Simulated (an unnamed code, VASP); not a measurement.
# InGaCu2S4: VASP beside the unnamed code

Aim: how closely do two programs agree when they are given the same cell, functional and k mesh? The cell is invented: As first built, before any earlier steps moved the atoms or strained the cell (in the runner's words): Cu for Ag, S for Te in the InGaAg2Te4 structure of space group I-4. It may not be a known or stable phase. The cell is taken from a series of runs on this material, whose earlier steps may have relaxed, scaled, displaced or heated it; both programs get it as it stands.

Method: plane waves, with VASP 6.6.1 beside it; PBEsol and r2SCAN, in the unnamed code.

## Step 1: The starting structure

It takes space group I-4 (No. 82, tetragonal). The conventional cell has a = 5.417 Å, b = 5.417 Å, c = 10.840 Å, α = 90.00°, β = 90.00°, γ = 90.00°. In has 4 S at 2.48 Å nearest. Nearest to Ga lie 4 S at 2.30 Å. Nearest to Cu lie 4 S at 2.32 Å. Cu has 4 S at 2.30 Å nearest. S has 2 Cu at 2.30 to 2.32 Å and 1 Ga at 2.30 Å and 1 In at 2.48 Å nearest. It derives from InGaAg2Te4. As first built, before any earlier steps moved the atoms or strained the cell (in the runner's words): Cu for Ag, S for Te in the InGaAg2Te4 structure of space group I-4. Farther neighbours and most contacts between anions are not listed.

As a file:

```xyz
8
Lattice="5.4173 0.0000 0.0000 0.0000 5.4173 0.0000 2.7086 2.7086 5.4202" Properties=species:S:1:pos:R:3 pbc="T T T"
In    2.7086    2.7086    0.0000
Ga    5.4173    2.7086    2.7101
Cu    2.7086    5.4173    2.7101
Cu    0.0000    0.0000    0.0000
S     6.8459    6.8573    3.9947
S     3.9887    3.9773    3.9947
S     1.2686    4.1373    1.4255
S     4.1487    1.2800    1.4255
```

## Step 2: VASP: single point, PBEsol, pair 1

A single point takes one fixed geometry, so differences don't come from the geometry; what else differs is listed under the comparison.

Lines of VASP's logs that name or quote its potential files are left out.

Input file INCAR:

```
SYSTEM = InGaCu2S4
PREC = Accurate
ENCUT = 520
EDIFF = 1E-06
NELM = 120
ISMEAR = 0
SIGMA = 0.01
LREAL = .FALSE.
ALGO = Normal
GGA = PS
NBANDS = 44
LASPH = .TRUE.
LORBIT = 11
LWAVE = .FALSE.
LCHARG = .FALSE.
ISIF = 2
GGA_COMPAT = .FALSE.
EFERMI = MIDGAP
KPAR = 2
```

Input file POSCAR:

```
InGaCu2S4
1.0
    5.4172904750      0.0000000000      0.0000000000
    0.0000000000      5.4172904750      0.0000000000
    2.7086452370      2.7086452370      5.4202359870
In Ga Cu S
1 1 2 4
Direct
    0.5000000000      0.5000000000      0.0000000000
    0.7500000000      0.2500000000      0.5000000000
    0.2500000000      0.7500000000      0.5000000000
    0.0000000000      0.0000000000      0.0000000000
    0.8952126952      0.8973218766      0.7370004701
    0.3677868347      0.3656776533      0.7370004701
    0.1026781234      0.6322131653      0.2629995299
    0.6343223467      0.1047873048      0.2629995299
```

Input file KPOINTS:

```
Automatic mesh
0
Gamma
6 6 6
0 0 0
```

The projector-augmented-wave data sets are In_d, Ga_d, Cu and S (PBE family, release 64).

Command:

```sh
mpirun -np 2 vasp_std
```

Numbers of over 12 decimals in the logs are rounded to 6 here.

Output:

```text
[banner, memory and clock lines left out]
running    2 mpi-ranks, on    1 nodes
 distrk:  each k-point on    1 cores,    2 groups
 distr:  one band on    1 cores,    1 groups

 POSCAR found type information on POSCAR InGaCuS
 POSCAR found :  4 types and       8 ions
|                                                                             |
|               ----> ADVICE to this user running VASP <----                  |
|                                                                             |
|     You enforced a specific xc type in the INCAR file but a different       |
|     [... a line on the potential file left out ...]
|     I HOPE YOU KNOW WHAT YOU ARE DOING!                                     |
|                                                                             |

 LDA part: xc-table for (Slater+PW92), standard interpolation
 POSCAR, INCAR and KPOINTS ok, starting setup
 FFT: planning ... GRIDC
 FFT: planning ... GRID_SOFT
 FFT: planning ... GRID
 WAVECAR not read
 entering main loop
       N       E                     dE             d eps       ncg     rms          rms(c)
DAV:   1     0.747575520956E+03    0.74758E+03   -0.31894E+04  3168   0.215E+03
DAV:   2     0.101651902169E+03   -0.64592E+03   -0.62704E+03  3192   0.546E+02
DAV:   3    -0.280992593248E+02   -0.12975E+03   -0.12629E+03  4016   0.228E+02
DAV:   4    -0.391257561911E+02   -0.11026E+02   -0.10893E+02  4792   0.659E+01
DAV:   5    -0.394605571155E+02   -0.33480E+00   -0.33351E+00  5008   0.128E+01    0.178E+01
DAV:   6    -0.394423765388E+02    0.18181E-01   -0.48178E+01  4536   0.107E+02    0.124E+01
DAV:   7    -0.367281413975E+02    0.27142E+01   -0.12032E+01  4308   0.869E+01    0.664E+00
DAV:   8    -0.370684203651E+02   -0.34028E+00   -0.55359E+00  5116   0.268E+01    0.419E+00
DAV:   9    -0.368961999674E+02    0.17222E+00   -0.16142E+00  4528   0.212E+01    0.103E+00
DAV:  10    -0.368998599522E+02   -0.36600E-02   -0.15582E-01  4460   0.791E+00    0.722E-01
DAV:  11    -0.368970083232E+02    0.28516E-02   -0.29386E-02  4992   0.313E+00    0.284E-01
DAV:  12    -0.368968356826E+02    0.17264E-03   -0.91968E-03  5004   0.198E+00    0.110E-01
DAV:  13    -0.368968873357E+02   -0.51653E-04   -0.13278E-03  4672   0.496E-01    0.473E-02
DAV:  14    -0.368968887886E+02   -0.14528E-05   -0.75548E-05  4648   0.117E-01    0.246E-02
DAV:  15    -0.368968888661E+02   -0.77502E-07   -0.17503E-05  4020   0.817E-02    0.764E-03
DAV:  16    -0.368968888135E+02    0.52563E-07   -0.20967E-06  2480   0.364E-02
   1 F= -.36896889E+02 E0= -.36896889E+02  d E =0.000000E+00
```

Hardware: 2 MPI ranks of Intel Xeon Platinum 8488C (Sapphire Rapids), shared host.

OUTCAR, selected parts (step 2):

```text
ion  position               nearest neighbor table
   1  0.500  0.500  0.000-   6 2.48   8 2.48   7 2.48   5 2.48
   2  0.750  0.250  0.500-   8 2.30   5 2.30   6 2.30   7 2.30
   3  0.250  0.750  0.500-   7 2.32   5 2.32   6 2.32   8 2.32
   4  0.000  0.000  0.000-   5 2.30   8 2.30   7 2.30   6 2.30
   5  0.895  0.897  0.737-   4 2.30   2 2.30   3 2.32   1 2.48
   6  0.368  0.366  0.737-   4 2.30   2 2.30   3 2.32   1 2.48
   7  0.103  0.632  0.263-   4 2.30   2 2.30   3 2.32   1 2.48
   8  0.634  0.105  0.263-   4 2.30   2 2.30   3 2.32   1 2.48

  LATTYP: Found a body centered tetragonal cell.
 ALAT       =     5.4172904750
 C/A-ratio  =     2.0010874484

 Subroutine GETGRP returns: Found  4 space group operations
 (whereof  4 operations were pure point group operations)

The static configuration has the point symmetry S_4 .

 Found     36 irreducible k-points:

   k-points           NKPTS =     36   k-points in BZ     NKDIM =     36   number of bands    NBANDS=     44

   dimension x,y,z NGX =    40 NGY =   40 NGZ =   50
   dimension x,y,z NGXF=    80 NGYF=   80 NGZF=  100

   ENCUT  =  520.0 eV  38.22 Ry    6.18 a.u.  10.07 10.07 12.34*2*pi/ulx,y,z

   NELECT =      72.0000    total number of electrons

 k-points in reciprocal lattice and weights: Automatic mesh
   0.00000000  0.00000000  0.00000000       0.005
   0.16666667  0.00000000  0.00000000       0.037
   0.33333333  0.00000000  0.00000000       0.037
   0.50000000  0.00000000 -0.00000000       0.019
   0.16666667  0.16666667  0.00000000       0.037
   0.33333333  0.16666667  0.00000000       0.037
  -0.16666667 -0.33333333  0.00000000       0.037
   0.50000000  0.16666667  0.00000000       0.037
  -0.16666667  0.50000000 -0.00000000       0.037
[...]
-0.16666667 -0.16666667  0.33333333       0.019
   0.00000000  0.00000000  0.50000000       0.005

 average (electrostatic) potential at core
       1 -96.2156       2 -65.4264       3 -65.0166       4 -65.0382       5 -86.8753
       6 -86.8753       7 -86.8753       8 -86.8753

 E-fermi :   5.2849

 k-point     1 :       0.0000    0.0000    0.0000
  band No.  band energies     occupation
    ...
     32       3.5043      2.00000
     33       3.6221      2.00000
     34       5.0434      2.00000
     35       5.0434      2.00000
     36       5.0844      2.00000
     37       5.4853      0.00000
     38       7.1924      0.00000
     39       7.5784      0.00000
     40       9.2125      0.00000
     41       9.2125      0.00000
    ...

 k-point     2 :       0.1667    0.0000    0.0000
  band No.  band energies     occupation
    ...
     32       3.6567      2.00000
     33       3.6751      2.00000
     34       4.4387      2.00000
     35       4.8310      2.00000
     36       4.9996      2.00000
     37       6.2837      0.00000
     38       7.5742      0.00000
     39       7.7766      0.00000
     40       8.8091      0.00000
     41       8.9931      0.00000
    ...

 k-point     3 :       0.3333    0.0000    0.0000
  band No.  band energies     occupation
    ...
     32       3.7287      2.00000
     33       3.7823      2.00000
     34       4.1304      2.00000
     35       4.3822      2.00000
     36       4.8012      2.00000
     37       7.0396      0.00000
     38       7.8574      0.00000
     39       8.5288      0.00000
     40       8.6580      0.00000
     41       8.8028      0.00000
    ...

  Total       -1.2936719     -1.2936719     -1.3209110     -0.0000001      0.0000000      0.0000000
  in kB      -13.0302359    -13.0302359    -13.3045966     -0.0000009      0.0000000      0.0000000
  external PRESSURE =     -13.1216894 kB  Pullay stress =       0.0000000 kB

  energy-cutoff  :      520.00
  volume of cell :      159.07
      direct lattice vectors                 reciprocal lattice vectors
     5.417290475  0.000000000  0.000000000     0.184594126  0.000000000 -0.092246906
     0.000000000  5.417290475  0.000000000     0.000000000  0.184594126 -0.092246906
     2.708645237  2.708645237  5.420235987     0.000000000  0.000000000  0.184493812

 POSITION                                       TOTAL-FORCE (eV/Angst)
 -----------------------------------------------------------------------------------
      2.70865      2.70865      0.00000         0.000000     -0.000000      0.000000
      5.41729      2.70865      2.71012         0.000000     -0.000000      0.000000
      2.70865      5.41729      2.71012         0.000000     -0.000000      0.000000
      0.00000      0.00000      0.00000         0.000000     -0.000000      0.000000
      6.84590      6.85733      3.99472         0.179410     -0.026193      0.020297
      3.98868      3.97725      3.99472        -0.179410      0.026193      0.020297
      1.26861      4.13725      1.42552         0.026193      0.179410     -0.020297
      4.14868      1.28004      1.42552        -0.026193     -0.179410     -0.020297
 -----------------------------------------------------------------------------------
    total drift:                                0.000010      0.000007      0.000002

  FREE ENERGIE OF THE ION-ELECTRON SYSTEM (eV)
  ---------------------------------------------------
  free  energy   TOTEN  =       -36.8968888135 eV

  energy  without entropy=      -36.8968888135  energy(sigma->0) =      -36.89688881

 total charge
# of ion       s       p       d       tot
------------------------------------------
    1        0.806   0.699   9.937  11.442
    2        0.843   0.767  10.059  11.669
    3        0.366   0.364   9.266   9.996
    4        0.375   0.382   9.264  10.022
    5        1.319   2.370   0.000   3.690
    6        1.319   2.370   0.000   3.690
    7        1.319   2.370   0.000   3.690
    8        1.319   2.370   0.000   3.690
--------------------------------------------------
tot          7.666  11.695  38.526  57.887

[... 3 further parts left out ...]
```

This run has no spin polarisation, so a moment on Cu, if there is one, isn't seen.

## Step 3: unnamed code: single point, PBEsol, pair 1

The unnamed code runs on its default PAW (the set named soft_2) files.

The same cell, functional and mesh now go to the unnamed code, which takes its cutoff from its data sets.

Input file input.yaml:

```yaml
crystal:
  lattice:
    - [5.417290475, 0.0, 0.0]
    - [0.0, 5.417290475, 0.0]
    - [2.708645237, 2.708645237, 5.420235987]
  atoms:
    - { symbol: In, position: [0.5, 0.5, 0.0] }
    - { symbol: Ga, position: [0.75, 0.25, 0.5] }
    - { symbol: Cu, position: [0.25, 0.75, 0.5] }
    - { symbol: Cu, position: [0.0, 0.0, 0.0] }
    - { symbol: S, position: [0.8952126952, 0.8973218766, 0.7370004701] }
    - { symbol: S, position: [0.3677868347, 0.3656776533, 0.7370004701] }
    - { symbol: S, position: [0.1026781234, 0.6322131653, 0.2629995299] }
    - { symbol: S, position: [0.6343223467, 0.1047873048, 0.2629995299] }
kpoints:
  mp_grid: { grid: [6, 6, 6] }
scf:
  occupations: { method: fixed }
hamiltonian:
  xc: pbesol
output:
  eigenvalues: true
  transmission:
    leads: [[0, 0]]
    kpoints: [[0.0, 0.0], [0.5, 0.0]]
    e_range: [-1.0, 1.38]
    de: 0.05
```

Command:

```sh
dft run input.yaml --threads 2 --pin off --max-ram 4096MiB --backend cpu --events-out ev --progress --plain --runs-dir out
```

Output:

```text
Engine: dft, aarch64-unknown-linux-gnu
Pseudopotentials: kind: paw
Pseudopotential: In, paw, valence charge 13, recommended cutoff 420 eV (normal), In.paw
Pseudopotential: Ga, paw, valence charge 13, recommended cutoff 420 eV (normal), Ga.paw
Pseudopotential: Cu, paw, valence charge 19, recommended cutoff 420 eV (normal), Cu.paw
Pseudopotential: S, paw, valence charge 6, recommended cutoff 420 eV (normal), S.paw
Functional definition: PBEsol
  exchange = pbesol_x
  correlation = pbesol_c
Crystal: 8 atoms, lattice volume = 159.068 Å³
Basis set: ecut = 420 eV, 3075 PW (Γ)
Bands: 53, of which v1, the nominal top of the filled ones, is band 44 counted from 1 (43 counted from 0)
Symmetry: 4 space group operations
Space group: I-4 (ITA 82), of the structure as read, at distance tolerance 5.4e-5 Å
k-points: 36 of 216 (time reversal used)
Non-local potential: In, projectors of the file, l = 0: 2, l = 1: 2, l = 2: 2, l = 3: 2
Non-local potential: Ga, projectors of the file, l = 0: 2, l = 1: 2, l = 2: 3, l = 3: 1
Non-local potential: Cu, projectors of the file, l = 0: 3, l = 1: 2, l = 2: 3, l = 3: 1
Non-local potential: S, projectors of the file, l = 0: 2, l = 1: 2, l = 2: 2
PAW form: soft (Blöchl's): semilocal exchange-correlation on the pseudo side does not see the compensation charge
PAW frozen core: In, regenerated for the run's functional, and the local potential with it (the file was generated under x = pbe(κ = 0.804, μ = 0.219515), c = pbe(β = 0.066725))
PAW frozen core: Ga, regenerated for the run's functional, and the local potential with it (the file was generated under x = pbe(κ = 0.804, μ = 0.219515), c = pbe(β = 0.066725))
PAW frozen core: Cu, regenerated for the run's functional, and the local potential with it (the file was generated under x = pbe(κ = 0.804, μ = 0.219515), c = pbe(β = 0.066725))
PAW frozen core: S, regenerated for the run's functional, and the local potential with it (the file was generated under x = pbe(κ = 0.804, μ = 0.219515), c = pbe(β = 0.066725))
PAW one-centre angular grid: In, 590 points (default); XC on 64 Gauss nodes
PAW one-centre angular grid: Ga, 590 points (default); XC on 64 Gauss nodes
PAW one-centre angular grid: Cu, 590 points (default); XC on 64 Gauss nodes
PAW one-centre angular grid: S, 110 points (default); XC on 64 Gauss nodes
Initial density: superposition of atomic densities (neutral atoms: chi_scale 0, normalization atom), corrected by the library's trained network
Initial wavefunctions: pseudopotential atomic-orbital guess
Functional: x = pbesol(κ = 0.804, μ = 0.123457), c = pbesol(β = 0.046)
SCF iter   1: F=—  HF=-25990.177604 eV  |F-HF|=—  |Δ(HF+E_count)|=         —  Δρ=9.52e-3  dr2=1.12e-1  ethr=1.77e-3  ⟨swp⟩=5.0  Hψ=6194  notcnv=0  defer=235
preconditioner: auto → Resta (q_TF=auto, 2.472 Å⁻¹)  ε∞=5.8  [insulator: Δε(μ)=0.282 eV  Ē_g=11.401 eV  n_scr=36 (ndim 8)  ℏωp=25.0 eV  f_vac=0.036  ε∞_Penn≈5.8]
SCF iter   2: F=—  HF=-25990.171818 eV  |F-HF|=—  |Δ(HF+E_count)|=   5.79e-3  Δρ=8.53e-3  dr2=8.04e-2  ethr=1.27e-4  ⟨swp⟩=2.1  Hψ=3788  notcnv=0  defer=248
SCF iter   3: F=—  HF=-25990.154163 eV  |F-HF|=—  |Δ(HF+E_count)|=   1.77e-2  Δρ=2.62e-3  dr2=1.07e-2  ethr=9.13e-5  ⟨swp⟩=2.0  Hψ=2441  notcnv=0  defer=251
SCF iter   4: F=—  HF=-25990.151818 eV  |F-HF|=—  |Δ(HF+E_count)|=   2.34e-3  Δρ=5.23e-4  dr2=5.58e-4  ethr=1.22e-5  ⟨swp⟩=2.0  Hψ=2646  notcnv=0  defer=251
SCF iter   5: F=—  HF=-25990.151843 eV  |F-HF|=—  |Δ(HF+E_count)|=   2.56e-5  Δρ=2.67e-4  dr2=9.93e-5  ethr=6.34e-7  ⟨swp⟩=2.0  Hψ=3073  notcnv=0  defer=239
SCF iter   6: F=—  HF=-25990.151875 eV  |F-HF|=—  |Δ(HF+E_count)|=   3.12e-5  Δρ=2.90e-4  dr2=9.03e-5  ethr=1.13e-7  ⟨swp⟩=2.0  Hψ=3332  notcnv=0  defer=128
SCF iter   7: F=—  HF=-25990.151862 eV  |F-HF|=—  |Δ(HF+E_count)|=   1.21e-5  Δρ=8.37e-5  dr2=7.72e-6  ethr=1.03e-7  ⟨swp⟩=2.0  Hψ=2311  notcnv=0  defer=128
SCF iter   8: F=—  HF=-25990.151864 eV  |F-HF|=—  |Δ(HF+E_count)|=   1.43e-6  Δρ=2.36e-5  dr2=7.61e-7  ethr=8.78e-9  ⟨swp⟩=2.0  Hψ=3090  notcnv=0  defer=128
SCF iter   9: F=—  HF=-25990.151865 eV  |F-HF|=—  |Δ(HF+E_count)|=   1.01e-6  Δρ=1.68e-5  dr2=3.90e-7  ethr=8.65e-10  ⟨swp⟩=2.0  Hψ=2591  notcnv=0  defer=128
SCF iter  10: F=-25990.151865 eV  HF=-25990.151865 eV  |F-HF|=4.60e-9  |Δ(HF+E_count)|=   1.87e-7  Δρ=1.95e-6  dr2=4.45e-9  ethr=1.14e-10  ⟨swp⟩=8.4  Hψ=7358  notcnv=0
SCF 1 converged in 10 iterations: F = -25990.151865 eV  dr2 = 4.45e-9
  greatest PAW one-centre occupation: 1.000 electrons in one spin orbital (limit 2), on the Cu atom at site 2 (counted from 0), in its partial waves of l = 0
transmission: 7 of 14 steps passed
transmission: 14 of 14 steps passed
SCF converged after 10 iterations
Free energy (F): -25990.151865 eV
Harris-Foulkes:  -25990.151865 eV  (|F-HF|=4.60e-9)
Internal energy: -25990.151865 eV  (E = F + TS)
E sigma→0 (E₀):  -25990.151865 eV
Fermi energy:    8.011896 eV
--- Per-component energies (eV) ---
  E_band       = -1109.743037
  E_kinetic    = 1387.389601
  E_local      = -15371.369062  (includes V_loc(G=0)·N_el)
  E_nonlocal   = 1710.289349
  E_hartree    = 6780.730367
  E_xc         = -841.418812
  E_vxc        = -734.456981  (∫ρ·V_xc dr)
  E_paw        = -11639.900896  (= ΣΔE_a)
  E_vpaw       = -1663.053554  (= ΣTr[D̂ρ^β])
  E_aug_tail   = 0.000405  (compensation charges beyond the density's cutoff)
  E_ewald      = -8017.631898
  E_core_change = 1.759082  (= ΣΔE_core)
  E_smearing   = -0.000000  (= −TS)
  E_closure    = -0.000000  (closes the sum)
  Σ components = -25990.151865   (vs F -25990.151865, Δ=0.00e0)
--- Band table (eV; the first three rows and the last of 36) ---
  k-point 0: bands = [... 40 lower, 6.5493, 7.9708, 7.9708, 8.0119, 8.3877, 10.1015, 10.4877, 12.1142, ... 5 higher]
  k-point 1: bands = [... 40 lower, 6.5336, 7.5213, 7.7945, 7.7945, 9.1088, 10.1808, 10.5065, 11.4178, ... 5 higher]
  k-point 2: bands = [... 40 lower, 6.7004, 7.1611, 7.4258, 7.4258, 9.8201, 10.3440, 10.4760, 10.4760, ... 5 higher]
  k-point 35: bands = [... 40 lower, 7.2160, 7.3128, 7.4189, 7.5487, 9.5854, 9.8209, 11.3395, 11.7396, ... 5 higher]
--- Transmission ---
  basis      : 253 plane waves across, 7 finite elements along
  points     : 2, as listed
  energies   : 48 from -1.000000 to 1.350000 eV about the Fermi level, 0.050000 eV apart; the leads are filled to 0.187889 eV, and channels, transmission and decay are at 0.200000 eV
  crystal 0  : S4In1Cu2Ga1, at the sites [0, 0], period 5.4202 Å: whole cells are its period
    offset         : up to 0.0000 Å between an atom of the period and one for which it stands
    channels       : 0.000000e0 a spin
    conductance    : none, the energies end too early or step too widely for 300 K: set another output.transmission.e_range or a lower de, or, where they end at an eighth of basis.ecutwfc, a higher one
    slowest decay  : 0.0445 /Å at (0.0000, 0.0000)
```

Elapsed: 71 s, on 2 threads of Arm Neoverse V2, shared host; peak memory 0.9 GiB.

In the SCF lines HF is the Harris–Foulkes energy and dr2 the Hartree energy of the density residual, in eV; the loop may stop once dr2 is under the threshold and the program's other checks hold. Hψ counts applications of the Hamiltonian.

## Step 4: Side by side

Known differences besides the potentials themselves: fixed occupations in the unnamed code, narrow Gaussian smearing in VASP; the data sets hold 88 valence electrons in the unnamed code (on its default PAW (the set named soft_2) files) and 72 in VASP; the cutoff is 420 eV in the unnamed code and 520 eV in VASP; the unnamed code makes its cores anew for this functional, VASP keeps those of its PBE data sets. Total energies have different zeros and are not compared.

Both answers:

| quantity | unnamed code | VASP | difference |
| --- | --- | --- | --- |
| gap on the k mesh (eV) | 0.376 | 0.401 | -0.025 |

A gap on the mesh is an upper bound, since the band edges may lie between its points.

(Part 1 of 2 ends here.)

[Lines on the potential files, build, host, timing and source positions are cut from VASP's logs without a mark.]

[Logs are printed without paths, hosts, clocks, repeated set-up lines and the standing remarks that a program may print on its own settings, such as how far it seeks lower states.]

[Hosts, paths, dates, database ids (printed as entryN), source tags and the programs' standing remarks are cut or masked in the printed files.]

[VASP runs that did not converge can be left out without a line of their own.]
